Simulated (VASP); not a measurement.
# HgPd (F-43m) in VASP: further runs

Runs on HgPd. Level: r2SCAN. Tasks: single point.

Everything below comes from runs of VASP 6.6.1. Logs are shortened: lines on timing, memory, paths and dates and some standing lists are left out, and cuts for length are marked.

## (1) The cell of the first run

Symmetry: F-43m, No. 216, cubic system. Conventional cell: a = 5.612 Å, b = 5.612 Å, c = 5.612 Å, α = 90.00°, β = 90.00°, γ = 90.00°. Hg (site symmetry -43m) has 4 Pd at 2.43 Å within 3.2 Å. Pd (site symmetry -43m) has 4 Hg at 2.43 Å within 3.2 Å.

## (2) Single point, r2SCAN, collinear spin

Input file POSCAR:

```
HgPd
1.0
    0.0000000000      2.8059933700      2.8059933700
    2.8059933700      0.0000000000      2.8059933700
    2.8059933700      2.8059933700      0.0000000000
Hg Pd
1 1
Direct
    0.0000000000      0.0000000000      0.0000000000
    0.2500000000      0.2500000000      0.2500000000
```

Input file INCAR.step1:

```
SYSTEM = HgPd
PREC     = Accurate       ! precision mode
ENCUT    = 550            ! plane-wave cutoff, eV
ISMEAR   = -1             ! smearing method
SIGMA    = 0.1275         ! smearing width, eV
LREAL    = .False.        ! projectors in reciprocal space
LASPH    = .True.         ! aspherical terms in the spheres
NELM     = 200            ! most SCF steps
ISPIN    = 2              ! spin polarisation
MAGMOM   = 2 1            ! initial moments
LMAXMIX  = 4              ! l up to which the mixer works
NBANDS   = 22             ! bands
GGA      = PE             ! functional
ALGO     = Normal         ! electronic algorithm
EDIFF    = 1E-5           ! SCF threshold, eV
LWAVE    = .True.         ! write WAVECAR
LCHARG   = .False.        ! write CHGCAR
GGA_COMPAT= .False.
```

Input file INCAR.step2:

```
SYSTEM = HgPd
PREC     = Accurate       ! precision mode
ENCUT    = 550            ! plane-wave cutoff, eV
EDIFF    = 1E-6           ! SCF threshold, eV
ISMEAR   = -1             ! smearing method
SIGMA    = 0.1275         ! smearing width, eV
LREAL    = .False.        ! projectors in reciprocal space
LASPH    = .True.         ! aspherical terms in the spheres
NELM     = 200            ! most SCF steps
ALGO     = Normal         ! electronic algorithm
ISIF     = 2              ! what is computed and relaxed
LWAVE    = .False.        ! write WAVECAR
LCHARG   = .False.        ! write CHGCAR
ISPIN    = 2              ! spin polarisation
MAGMOM   = 2 1            ! initial moments
LORBIT   = 11             ! projections on sites
LMAXMIX  = 4              ! l up to which the mixer works
METAGGA  = R2SCAN         ! meta-GGA
LMIXTAU  = .True.       
NBANDS   = 22             ! bands
ISTART   = 1            
GGA_COMPAT= .False.
```

Input file KPOINTS:

```
regular mesh
0
Gamma
  6 6 6
  0 0 0
```

Potentials or basis: VASP PAW PBE potentials, release 64 (Hg, Pd).

Started as:

```
cat potpaw_PBE.64/Hg/POTCAR potpaw_PBE.64/Pd/POTCAR > POTCAR
cp INCAR.step1 INCAR
mpirun -np 1 vasp_std > vasp.out
cp INCAR.step2 INCAR
mpirun -np 1 vasp_std > vasp.out
```

OUTCAR:

```text
SYSTEM = HgPd
   PREC = Accurate
   ENCUT = 550
   EDIFF = 1E-6
   ISMEAR = -1
   LREAL = .False.
   LASPH = .True.
   NELM = 200
   ISIF = 2
   ISPIN = 2
   LORBIT = 11
   METAGGA = R2SCAN
   ISTART = 1

 ion  position               nearest neighbor table
   1  0.000  0.000  0.000-   2 2.43   2 2.43   2 2.43   2 2.43
   2  0.250  0.250  0.250-   1 2.43   1 2.43   1 2.43   1 2.43

  LATTYP: Found a face centered cubic cell.
 ALAT       =     5.6119867400

  Lattice vectors:

 A1 = (   0.0000000000,   2.8059933700,   2.8059933700)
 A2 = (   2.8059933700,   0.0000000000,   2.8059933700)
 A3 = (   2.8059933700,   2.8059933700,   0.0000000000)

Analysis of symmetry for initial positions (statically):
=====================================================================
 Subroutine PRICEL returns:
 Original cell was already a primitive cell.

 Routine SETGRP: Setting up the symmetry group for a
 face centered cubic supercell.

 Subroutine GETGRP returns: Found 24 space group operations
 (whereof 24 operations were pure point group operations)
 out of a pool of 48 trial point group operations.

The static configuration has the point symmetry T_d .

Analysis of symmetry for dynamics (positions and initial velocities):
=====================================================================
 Subroutine PRICEL returns:
 Original cell was already a primitive cell.

 Routine SETGRP: Setting up the symmetry group for a
 face centered cubic supercell.

 Subroutine GETGRP returns: Found 24 space group operations
 (whereof 24 operations were pure point group operations)
 out of a pool of 48 trial point group operations.

The dynamic configuration has the point symmetry T_d .

Analysis of structural, dynamic, and magnetic symmetry:
=====================================================================
 Subroutine PRICEL returns:
 Original cell was already a primitive cell.

 Routine SETGRP: Setting up the symmetry group for a
 face centered cubic supercell.

 Subroutine GETGRP returns: Found 24 space group operations
 (whereof 24 operations were pure point group operations)
 out of a pool of 48 trial point group operations.

The overall configuration has the point symmetry T_d .

 Subroutine INISYM returns: Found 24 space group operations
 (whereof 24 operations are pure point group operations),
 and found     1 'primitive' translations

----------------------------------------------------------------------------------------

                                     Primitive cell

  volume of cell :      44.1865

  direct lattice vectors                    reciprocal lattice vectors
     0.000000000  2.805993370  2.805993370    -0.178190015  0.178190015  0.178190015
     2.805993370  0.000000000  2.805993370     0.178190015 -0.178190015  0.178190015
     2.805993370  2.805993370  0.000000000     0.178190015  0.178190015 -0.178190015

  length of vectors
     3.968273880  3.968273880  3.968273880     0.308634159  0.308634159  0.308634159

  position of ions in fractional coordinates (direct lattice)
     0.000000000  0.000000000  0.000000000
     0.250000000  0.250000000  0.250000000

  ion indices of the primitive-cell ions
   primitive index   ion index
                 1           1
                 2           2

----------------------------------------------------------------------------------------

 KPOINTS: regular mesh

Automatic generation of k-mesh.
 Grid dimensions read from file:
 generate k-points for:    6    6    6

 Generating k-lattice:

  Cartesian coordinates                     Fractional coordinates (reciprocal lattice)
    -0.029698336  0.029698336  0.029698336     0.166666667  0.000000000  0.000000000
     0.029698336 -0.029698336  0.029698336     0.000000000  0.166666667  0.000000000
     0.029698336  0.029698336 -0.029698336     0.000000000  0.000000000  0.166666667

  Length of vectors
     0.051439026  0.051439026  0.051439026

  Shift w.r.t. Gamma in fractional coordinates (k-lattice)
     0.000000000  0.000000000  0.000000000

 Subroutine IBZKPT returns following result:
 ===========================================

 Found     16 irreducible k-points:

 Following reciprocal coordinates:
            Coordinates               Weight
  0.000000  0.000000  0.000000      1.000000
  0.166667  0.000000  0.000000      8.000000
  0.333333  0.000000  0.000000      8.000000
  0.500000  0.000000  0.000000      4.000000
  0.166667  0.166667  0.000000      6.000000
  0.333333  0.166667  0.000000     24.000000
[... 8 lines left out ...]
 -0.333333  0.333333  0.166667     24.000000
 -0.333333  0.500000  0.166667     12.000000
   k-points           NKPTS =     16   k-points in BZ     NKDIM =     16   number of bands    NBANDS=     22
   number of dos      NEDOS =    301   number of ions     NIONS =      2
   total plane-waves  NPLWV =  27000
   dimension x,y,z NGX =    30 NGY =   30 NGZ =   30
   dimension x,y,z NGXF=    60 NGYF=   60 NGZF=   60
   ions per type =               1   1
   NGX,Y,Z   is equivalent  to a cutoff of  12.57, 12.57, 12.57 a.u.
   NGXF,Y,Z  is equivalent  to a cutoff of  25.14, 25.14, 25.14 a.u.
 SYSTEM =  HgPd
   PREC   = accura    normal or accurate (medium, high low for compatibility)
   ISTART =      1    job   : 0-new  1-cont  2-samecut
   ICHARG =      0    charge: 1-file 2-atom 10-const
   ISPIN  =      2    spin polarized calculation?
   LNONCOLLINEAR =      F non collinear calculations
   LSORBIT =      F    spin-orbit coupling
   LASPH  =      T    aspherical Exc in radial PAW
   ENCUT  =  550.0 eV  40.42 Ry    6.36 a.u.   7.59  7.59  7.59*2*pi/ulx,y,z
   NELM   =    200;   NELMIN=  2; NELMDL=  0     # of ELM steps
   EDIFF  = 0.1E-05   stopping-criterion for ELM
   LREAL  =      F    real-space projection
   EDIFFG = 0.1E-04   stopping-criterion for IOM
   NSW    =      0    number of steps for IOM
   IBRION =     -1    ionic relax: 0-MD 1-quasi-New 2-CG
   NFREE  =      0    steps in history (QN), initial steepest desc. (CG)
   ISIF   =      2    stress and relaxation
   ISYM   =      2    0-nonsym 1-usesym 2-fastsym
   POTIM  = 0.5000    time-step for ionic-motion
   TEBEG  =    0.0;   TEEND  =   0.0 temperature during run
   PSTRESS=    0.0 pullay stress
   NELECT =      22.0000    total number of electrons
   NUPDOWN=      -1.0000    fix difference up-down
   EMIN   =  10.00;   EMAX   =-10.00  energy-range for DOS
   EFERMI =   0.00;   METHOD = LEGACY
   ISMEAR =    -1;   SIGMA  =   0.13  broadening in eV -4-tet -1-fermi 0-gaus
   EFERMI_NEDOS =   21; number of points for ismear=-14 and -15
   IALGO  =     38    algorithm
   IMIX   =      4    mixing-type and parameters
     AMIX     =   0.40;   BMIX     =  1.00
     AMIX_MAG =   1.60;   BMIX_MAG =  1.00
  volume/ion in A,a.u.               =      22.09       149.09
  Fermi-wavevector in a.u.,A,eV,Ry     =   1.297535  2.451986 22.906729  1.683597
  Thomas-Fermi vector in A             =   2.428921
   LORBIT       =     11    0 simple, 1 ext, 2 COOP (PROOUT), +10 PAW based schemes
   METAGGA = R2SCAN    functional components
   LHFCALC =     F    Hartree Fock is set to
   AEXX    =    0.0000 exact exchange contribution
   IVDW    =     0    specifies the selected vdW correction
   LEPSILON=     F    determine dielectric tensor
   LRPA    =     F    only Hartree local field effects (RPA)
 spin polarized calculation
  energy-cutoff  :      550.00
  volume of cell :       44.19
 maximum number of plane-waves:      1308
   NGX = 15   NGY = 15   NGZ = 15

 number of electron      21.9999995 magnetization       0.0000001

 number of electron      21.9999995 magnetization      -0.0000000

 Free energy of the ion-electron system (eV)
  ---------------------------------------------------
  ext. energy  EPLUGINS =         0.00000000
  ---------------------------------------------------
  free energy    TOTEN  =       -70.41892255 eV

  energy without entropy =      -70.37303149  energy(sigma->0) =      -70.39597702

 E-fermi :   3.8947     XC(G=0): -11.3466

 val. band max:        3.7101299035   @ k =   0.5000   0.0000   0.0000
 cond. band min:       3.9332371030   @ k =  -0.3333   0.5000   0.1667
 fundamental gap:      0.2231071995
 Fermi energy:         3.8947161203

 spin component 1

 k-point     1 :       0.0000    0.0000    0.0000
  band No.  band energies     occupation
      1      -3.9002      1.00000
      2      -3.7924      1.00000
      3      -3.7924      1.00000
      4      -3.7924      1.00000
      5      -3.7366      1.00000
      6      -3.7366      1.00000
[... 14 lines left out ...]
     21      18.0138      0.00000
     22      18.0138      0.00000
[... 351 lines left out ...]
 k-point    16 :      -0.3333    0.5000    0.1667
  band No.  band energies     occupation
      1      -4.1536      1.00000
      2      -4.0147      1.00000
      3      -3.7574      1.00000
      4      -3.5106      1.00000
      5      -3.2451      1.00000
      6      -1.1668      1.00000
[... 14 lines left out ...]
     21      25.0052      0.00000
     22      25.2143      0.00000
 Fermi energy:         3.8947161203

 spin component 2

 k-point     1 :       0.0000    0.0000    0.0000
  band No.  band energies     occupation
      1      -3.9002      1.00000
      2      -3.7924      1.00000
      3      -3.7924      1.00000
      4      -3.7924      1.00000
      5      -3.7366      1.00000
      6      -3.7366      1.00000
[... 14 lines left out ...]
     21      18.0138      0.00000
     22      18.0138      0.00000
[... 352 lines left out ...]
  band No.  band energies     occupation
      1      -4.1536      1.00000
      2      -4.0147      1.00000
      3      -3.7574      1.00000
      4      -3.5106      1.00000
      5      -3.2451      1.00000
      6      -1.1668      1.00000
[... 14 lines left out ...]
     21      25.0052      0.00000
     22      25.2143      0.00000

------------------------ aborting loop because EDIFF is reached ----------------------------------------

  FORCE on cell =-STRESS in cart. coord.  units (eV):
  Direction    XX          YY          ZZ          XY          YZ          ZX
  --------------------------------------------------------------------------------------
  -------------------------------------------------------------------------------------
  Total        7.3816340      7.3816340      7.3816340     -0.0000000     -0.0000000      0.0000000
  in kB      267.6536522    267.6536522    267.6536522     -0.0000000     -0.0000000      0.0000000
  external PRESSURE =     267.6536522 kB  Pullay stress =       0.0000000 kB

 VOLUME and BASIS-vectors are now :
 -----------------------------------------------------------------------------
  energy-cutoff  :      550.00
  volume of cell :       44.19
      direct lattice vectors                 reciprocal lattice vectors
     0.000000000  2.805993370  2.805993370    -0.178190015  0.178190015  0.178190015
     2.805993370  0.000000000  2.805993370     0.178190015 -0.178190015  0.178190015
     2.805993370  2.805993370  0.000000000     0.178190015  0.178190015 -0.178190015

 POSITION                                       TOTAL-FORCE (eV/Angst)
 -----------------------------------------------------------------------------------
      0.00000      0.00000      0.00000         0.000000      0.000000      0.000000
      1.40300      1.40300      1.40300        -0.000000     -0.000000     -0.000000
 -----------------------------------------------------------------------------------
    total drift:                               -0.000000     -0.000000     -0.000000

  FREE ENERGIE OF THE ION-ELECTRON SYSTEM (eV)
  ---------------------------------------------------
  free  energy   TOTEN  =       -70.4189225456 eV

  energy  without entropy=      -70.3730314903  energy(sigma->0) =      -70.39597702

 total charge

# of ion       s       p       d       tot
------------------------------------------
    1        0.948   0.451   9.387  10.787
    2        0.485   0.394   8.844   9.723
--------------------------------------------------
tot          1.433   0.845  18.231  20.510

 magnetization (x)

# of ion       s       p       d       tot
------------------------------------------
    1        0.000   0.000   0.000   0.000
    2       -0.000   0.000  -0.000  -0.000
--------------------------------------------------
tot          0.000   0.000   0.000   0.000
```

Wall time 3.6 min (1 thread of Intel Xeon 8481C, shared host); peak memory 0.21 GiB.

What came out:

```
Free energy                                           : -70.4189 eV
Pressure                                              : 26.8 GPa
Band gap on the k mesh                                : zero (filled and empty bands overlap)
Net moment                                            : 0.00 μB per cell
Valence electrons inside the program's atomic spheres : Hg 10.79; Pd 9.72
```

Levels at points of the mesh, in eV from the Fermi level:
Spin up:
| k point | band 8 | band 9 | band 10 | band 11 | band 12 | band 13 | band 14 | band 15 |
| --- | --- | --- | --- | --- | --- | --- | --- | --- |
| (0.00, 0.00, 0.00) | -2.71 | -2.71 | -1.47 | -1.47 | 10.04 | 11.00 | 11.00 | 11.00 |
| (0.50, 0.00, 0.00) | -2.43 | -1.91 | -1.56 | -1.56 | -0.18 | 7.62 | 7.62 | 9.79 |
| (0.50, 0.50, 0.00) | -2.22 | -1.45 | -1.45 | -0.33 | 1.00 | 3.54 | 3.54 | 8.42 |
Spin down:
```csv
k point,band 7,band 8,band 9,band 10,band 11,band 12,band 13,band 14,band 15,band 16
"(0.00, 0.00, 0.00)",-2.71,-2.71,-2.71,-1.47,-1.47,10.04,11.00,11.00,11.00,12.11
"(0.50, 0.00, 0.00)",-2.43,-2.43,-1.91,-1.56,-1.56,-0.18,7.62,7.62,9.79,12.14
"(0.50, 0.50, 0.00)",-3.36,-2.22,-1.45,-1.45,-0.33,1.00,3.54,3.54,8.42,9.29
```

Caveat: the cell stands under pressure; the PAW data sets were made with another functional, which shifts forces and pressure a little; spin-orbit coupling is left out, which moves the levels of the heavy elements.

## (3) Single point, r2SCAN

POSCAR is that of step 2.

Input file INCAR.step1:

```
  PREC = Accurate
  ENCUT = 550
  ISMEAR = -1
  SIGMA = 0.1275
  LREAL = F
  LASPH = T
  NELM = 120
  NBANDS = 18
  GGA = PE
  ALGO = Normal
  EDIFF = 1E-5
  LWAVE = T
  LCHARG = F
  GGA_COMPAT = F
```

Input file INCAR.step2:

```
  PREC = Accurate
  ENCUT = 550
  EDIFF = 1E-6
  ISMEAR = -1
  SIGMA = 0.1275
  LREAL = F
  LASPH = T
  NELM = 120
  ALGO = Normal
  ISIF = 2
  LWAVE = F
  LCHARG = T
  METAGGA = R2SCAN
  LMIXTAU = T
  LELF = T
  LVHAR = T
  NBANDS = 18
  ISTART = 1
  GGA_COMPAT = F
```

Input file KPOINTS:

```
Automatic mesh
0
Gamma
  6 6 6
```

Potentials or basis: VASP PAW PBE potentials, release 64 (Hg, Pd).

Started as:

```
cat potpaw_PBE.64/Hg/POTCAR potpaw_PBE.64/Pd/POTCAR > POTCAR
cp INCAR.step1 INCAR
mpirun -np 1 vasp_std > vasp.out
cp INCAR.step2 INCAR
mpirun -np 1 vasp_std > vasp.out
```

Run time: 66 s. Hardware: 1 thread of Intel Xeon 8481C, shared host; peak memory 0.18 GiB.

Results (log left out):

```yaml
Free_energy: -70.4189 eV
Pressure: 26.8 GPa
Band_gap_on_the_k_mesh: zero (bands 11 and 12 overlap by 0.22 eV)
```

Levels at points of the mesh, in eV from the Fermi level:
```csv
k point,band 8,band 9,band 10,band 11,band 12,band 13,band 14,band 15
"(0.00, 0.00, 0.00)",-2.71,-2.71,-1.47,-1.47,10.04,11.00,11.00,11.00
"(0.50, 0.00, 0.00)",-2.43,-1.91,-1.56,-1.56,-0.18,7.62,7.62,9.79
"(0.50, 0.50, 0.00)",-2.22,-1.45,-1.45,-0.33,1.00,3.54,3.54,8.42
```

Caveat: the cell stands under pressure; the PAW data sets were made with another functional, which shifts forces and pressure a little; spin-orbit coupling is left out, which moves the levels of the heavy elements.

The gap in the log of VASP goes by the Fermi energy; the results here count the filled bands.